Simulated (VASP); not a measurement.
VASP runs on SnO (litharge) share one base input (PBE GGA, plane waves, VASP's PBE PAW potentials (set 64)) and change the settings named in each case.

**INCAR**
```
SYSTEM=SnO
PREC=Accurate; ENCUT=520; LREAL=.FALSE.
LASPH=.TRUE.
EDIFF=1E-6; NELM=100; ALGO=Normal
LMAXMIX=4
ISMEAR=0; SIGMA=0.05
GGA=PE
ISIF=2
LWAVE=.FALSE.; LCHARG=.FALSE.
```

### POSCAR
```
SnO
1
    3.7704460000     0.0000000000     0.0000000000
    0.0000000000     3.6933120000     0.0000000000
    0.0000000000     0.0000000000     4.7863180000
Sn O
2 2
Direct
  0.5000000000   0.0000000000   0.7620000000
  0.0000000000   0.5000000000   0.2380000000
  0.5000000000   0.5000000000   0.0000000000
  0.0231160000   0.0000000000   0.0000000000
```

**KPOINTS**
```
Automatic mesh
0
Gamma
5 6 4
0 0 0
```

POTCAR, in this order: Sn_d O (PBE.64 set). Program: vasp_std.

```csv
change,pressure (GPa),largest force (eV/Å),electronic steps
base run,10.67,1.302,15
EDIFF = 1E-2,9.85,1.282,10
EDIFF = 1E-3,11.04,1.294,11
EDIFF = 1E-4,10.56,1.304,12
EDIFF = 1E-5,10.65,1.302,14
EDIFF = 1E-8,10.68,1.302,18
```
 Unless said otherwise, spin-orbit coupling is left out, though it shifts the bands of the heavy elements here.

Left out are runs that ran out of time, are held back, or changed the cell or the kind of run, fixed moments of cells without a moment, rows past the twelfth, gaps on odd meshes, pressures of charged cells and columns that move by less than the noise.

The compound is SnO in a distorted litharge structure: a and b differ, and one O atom is moved off its site along a, which lowers the symmetry to Pm. The cell was not relaxed, so the forces and pressure are those of this distorted cell, not of equilibrium SnO.
